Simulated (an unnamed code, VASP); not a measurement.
# Cross-check of TiO2 between VASP and the unnamed code, part 2 of 2

Wanted: the spread between two codes on one cell, functional and k mesh. Of the first pair: The cell is taken from a series of runs on this material, whose earlier steps may have relaxed, scaled, displaced or heated it; both programs get it as it stands.

VASP 6.6.1 and the unnamed code.

So far: Set-up; VASP: single point, PBE, pair 1; the unnamed code: single point, PBE, pair 1; Side by side; the unnamed code: relaxation, PBE.

**6. VASP: single point, PBE, start cell, pair 2**

Level of this step: PBE, no spin polarisation; plane waves and PAW (Ti_sv, O) (VASP).

The same cell, functional, mesh and smearing now go to VASP, with its own data sets.

Input file INCAR:

```
SYSTEM = TiO2
PREC = Accurate
ENCUT = 520
EDIFF = 1E-06
NELM = 120
ISMEAR = 0
SIGMA = 0.02
LREAL = .FALSE.
ALGO = Normal
GGA = PE
NBANDS = 18
LASPH = .TRUE.
LORBIT = 11
LWAVE = .FALSE.
LCHARG = .FALSE.
ISIF = 2
LDIPOL = .TRUE.
IDIPOL = 3
DIPOL = 0.5 0.5 0.348
LVHAR = .TRUE.
GGA_COMPAT = .FALSE.
EFERMI = MIDGAP
NELMDL = -8
KPAR = 2
```

Input file POSCAR:

```
TiO2
1.0
    2.8528338580      0.0000000000      0.0000000000
   -1.4264169290      2.4706265939      0.0000000000
    0.0000000000      0.0000000000     28.7000000000
Ti O
1 2
Direct
    0.3333332532      0.6666665064      0.3484320557
    0.6666665865      0.3333331731      0.3876806272
    0.6666665865      0.3333331731      0.3091834843
```

Input file KPOINTS:

```
Automatic mesh
0
Gamma
12 12 1
0 0 0
```

The projector-augmented-wave data sets are Ti_sv and O (PBE family, release 64).

Launch:

```
> mpirun -np 2 vasp_std
```

Numbers of over 12 decimals in the logs are rounded to 6 here.

Log:

```text
[... set-up lines as in an earlier step ...]
 entering main loop
       N       E                     dE             d eps       ncg     rms          rms(c)
DAV:   1     0.229158106752E+03    0.22916E+03   -0.11965E+04   836   0.108E+03
DAV:   2     0.156848669833E+01   -0.22759E+03   -0.21973E+03   940   0.296E+02
DAV:   3    -0.317820716429E+02   -0.33351E+02   -0.33218E+02  1064   0.119E+02
DAV:   4    -0.331040285760E+02   -0.13220E+01   -0.13194E+01   966   0.221E+01
[...]
DAV:  26    -0.251229181166E+02   -0.19792E-05   -0.62580E-08   470   0.210E-03    0.437E-04
DAV:  27    -0.251229196659E+02   -0.15493E-05   -0.56531E-08   524   0.151E-03    0.314E-04
DAV:  28    -0.251229201329E+02   -0.46703E-06   -0.14023E-08   450   0.103E-03
   1 F= -.25122920E+02 E0= -.25122920E+02  d E =0.000000E+00
```

OUTCAR, selected parts (step 6):

```text
  Total        1.3692073      1.3692073      0.3953830      0.0000000     -0.0000000      0.0000000
  in kB       10.8446193     10.8446193      3.1315772      0.0000000     -0.0000000      0.0000000
  external PRESSURE =       8.2736052 kB  Pullay stress =       0.0000000 kB

 POSITION                                       TOTAL-FORCE (eV/Angst)
 -----------------------------------------------------------------------------------
      0.00000      1.64708     10.00000        -0.000000      0.000000     -0.000000
      1.42642      0.82354     11.12643         0.000000      0.000000      0.198694
      1.42642      0.82354      8.87357         0.000000     -0.000000     -0.198694
 -----------------------------------------------------------------------------------
    total drift:                                0.000001      0.001581      0.000041

  FREE ENERGIE OF THE ION-ELECTRON SYSTEM (eV)
  ---------------------------------------------------
  free  energy   TOTEN  =       -25.1229201329 eV

  energy  without entropy=      -25.1229201329  energy(sigma->0) =      -25.12292013

[... 3 further parts left out ...]
[key lines of the parts left out:]
E-fermi :  -5.9593
```

The run ends at a pressure of 0.83 GPa, with forces up to 0.20 eV/Å.

**7. Comparison**

Forces (eV/Å; atoms numbered as in POSCAR):

| atom | unnamed code x, y, z | VASP x, y, z |
| --- | --- | --- |
| Ti1 | 0.000, 0.000, 0.000 | 0.000, 0.000, 0.000 |
| O2 | 0.000, 0.000, 0.121 | 0.000, 0.000, 0.199 |
| O3 | 0.000, 0.000, -0.121 | 0.000, 0.000, -0.199 |

The forces differ by 36 meV/Å r.m.s., which is 38.9 % of the r.m.s. force of 0.094 eV/Å (both taken over all components). Where the cell holds vacuum, a pressure given here is an average over it and none of the material.

**8. The unnamed code: relaxation, PBE**

The two programs are compared at the cell with which this relaxation starts, whose forces are those of its first step.

The structure compared here is the start of the unnamed-code relaxation; VASP solves that cell, so the two are compared at the walk's first step.

Input file input.yaml:

```yaml
crystal:
  lattice:
    - [2.7952008508, 0.0, 0.0]
    - [-1.3976004254, 2.4207149455, 0.0]
    - [0.0, 0.0, 28.7]
  atoms:
    - { symbol: Ti, position: [0.3333333333, 0.6666666667, 0.3484320557] }
    - { symbol: O, position: [0.6666666667, 0.3333333333, 0.3879709443] }
    - { symbol: O, position: [0.6666666667, 0.3333333333, 0.3088931671] }
  periodic: [true, true, false]
kpoints:
  mp_grid: { grid: [12, 12, 1] }
hamiltonian:
  xc: pbe
  pseudopotentials: { kind: paw, paw: { folder: soft_1 } }
scf:
  occupations: { method: gaussian, width: 0.02 }
output:
  forces: true
  stress: true
  eigenvalues: true
relax:
  adjacent_minimum: "off"
  f_tol: 0.001
  max_steps: 60
```

Launch:

```
> dft run input.yaml --threads 4 --pin off --max-ram 16384MiB --backend cpu --events-out ev --progress --plain --runs-dir out
```

Log:

```text
[...]
Crystal: 3 atoms, lattice volume = 194.195 Å³
Basis set: ecut = 420 eV, 3839 PW (Γ), exchange–correlation on 40×40×384 points (8 copies of the dense FFT grid, shifted against one another)
Bands: 16, of which v1, the nominal top of the filled ones, is band 12 counted from 1 (11 counted from 0)
Symmetry: 12 space group operations
[...]
--- Relaxed structure (4 steps of the walk, 4 accepted, 0 SCFs on fresh bases) ---
  F+E_penalty+E_count = -3636.86151949 eV   max|allowed force component| = 1.123e-4 eV/Å
  cell:  # Å, volume = 194.1952 Å³
    - [2.795201, 0.0, 0.0]
    - [-1.397600, 2.420715, 0.0]
    - [0.0, 0.0, 28.7]
  atoms:
    - { symbol: Ti, position: [0.333333, 0.666667, 0.348432] }
    - { symbol: O, position: [0.666667, 0.333333, 0.388139] }
    - { symbol: O, position: [0.666667, 0.333333, 0.308726] }
[key lines of the parts left out:]
SCF converged after 2 iterations
Free energy (F): -3636.861519 eV
Fermi energy:    -8.064142 eV
P = ½ c Tr σ = 8.4043 N/m
```

It took 13 s on 4 threads of Arm Neoverse N1, shared host; peak memory 0.45 GiB.

**9. VASP: single point, PBE, start cell, pair 3**

The same cell, functional, mesh and smearing now go to VASP, with its own data sets.

INCAR is that of step 6.

Input file POSCAR:

```
TiO2
1.0
    2.7952008508      0.0000000000      0.0000000000
   -1.3976004254      2.4207149455      0.0000000000
    0.0000000000      0.0000000000     28.7000000000
Ti O
1 2
Direct
    0.3333333408      0.6666666817      0.3484320557
    0.6666666741      0.3333333484      0.3879709408
    0.6666666741      0.3333333484      0.3088931707
```

KPOINTS is that of step 6.

Launch:

```
> mpirun -np 2 vasp_std
```

Log:

```text
[... set-up lines as in an earlier step ...]
 entering main loop
       N       E                     dE             d eps       ncg     rms          rms(c)
DAV:   1     0.231301920277E+03    0.23130E+03   -0.12046E+04   836   0.109E+03
DAV:   2     0.128194607904E+01   -0.23002E+03   -0.22171E+03   948   0.301E+02
DAV:   3    -0.313512889278E+02   -0.32633E+02   -0.32527E+02  1046   0.119E+02
DAV:   4    -0.326615846265E+02   -0.13103E+01   -0.13084E+01   984   0.217E+01
[...]
DAV:  25    -0.250193226694E+02   -0.37454E-05   -0.12981E-07   564   0.295E-03    0.578E-04
DAV:  26    -0.250193240172E+02   -0.13478E-05   -0.43028E-08   526   0.115E-03    0.151E-04
DAV:  27    -0.250193244586E+02   -0.44139E-06   -0.68426E-09   450   0.634E-04
   1 F= -.25019324E+02 E0= -.25019324E+02  d E =0.000000E+00
```

Parts of OUTCAR (step 9):

```text
  Total        3.8075433      3.8075433      0.4854276      0.0000000      0.0000000     -0.0000000
  in kB       31.4135389     31.4135389      4.0049443      0.0000000      0.0000000     -0.0000000
  external PRESSURE =      22.2773407 kB  Pullay stress =       0.0000000 kB

 POSITION                                       TOTAL-FORCE (eV/Angst)
 -----------------------------------------------------------------------------------
     -0.00000      1.61381     10.00000         0.000000      0.000000     -0.000000
      1.39760      0.80691     11.13477        -0.000000     -0.000000      0.236203
      1.39760      0.80691      8.86523        -0.000000     -0.000000     -0.236203
 -----------------------------------------------------------------------------------
    total drift:                                0.000001     -0.000140      0.000013

  FREE ENERGIE OF THE ION-ELECTRON SYSTEM (eV)
  ---------------------------------------------------
  free  energy   TOTEN  =       -25.0193244586 eV

  energy  without entropy=      -25.0193244586  energy(sigma->0) =      -25.01932446

[... 1 part as in an earlier step ...]

[... 2 further parts left out ...]
[key lines of the parts left out:]
E-fermi :  -5.9805
```

The run ends at a pressure of 2.23 GPa, with forces up to 0.24 eV/Å.

**10. Side by side**

Forces (eV/Å; atoms numbered as in POSCAR):

| atom | unnamed code x, y, z | VASP x, y, z |
| --- | --- | --- |
| Ti1 | 0.000, 0.000, 0.000 | 0.000, 0.000, 0.000 |
| O2 | 0.000, 0.000, 0.150 | 0.000, 0.000, 0.236 |
| O3 | 0.000, 0.000, -0.150 | 0.000, 0.000, -0.236 |

The forces differ by 41 meV/Å r.m.s., which is 36.4 % of the r.m.s. force of 0.111 eV/Å (both taken over all components). Where the cell holds vacuum, a pressure given here is an average over it and none of the material.

**11. Results**

```
r.m.s. force difference (single point, PBE, pair 1)             : 2.1 % of the r.m.s. force
r.m.s. force difference (single point, PBE, start cell, pair 2) : 36 meV/Å
r.m.s. force difference (single point, PBE, start cell, pair 3) : 41 meV/Å
```

What this shows: The r.m.s. force difference is 41 meV/Å (single point, PBE, start cell, pair 3), beyond the 12 meV/Å picked in this series as the mark of a large difference. What causes the difference of the single point, PBE, start cell, pair 2 pair stays open here. What causes the difference of the single point, PBE, start cell, pair 3 pair stays open here. 12 further pairs of this series are not shown here. Such differences can come from data sets, numerical settings and the points named under the comparisons, not from the functional's error against experiment.

[Lines on the potential files, build, host, timing and source positions are cut from VASP's logs without a mark.]

[Logs are printed without paths, hosts, clocks, repeated set-up lines and the standing remarks that a program may print on its own settings, such as how far it seeks lower states.]

[Hosts, paths, dates, database ids (printed as entryN), source tags and the programs' standing remarks are cut or masked in the printed files.]

[VASP runs that did not converge can be left out without a line of their own.]
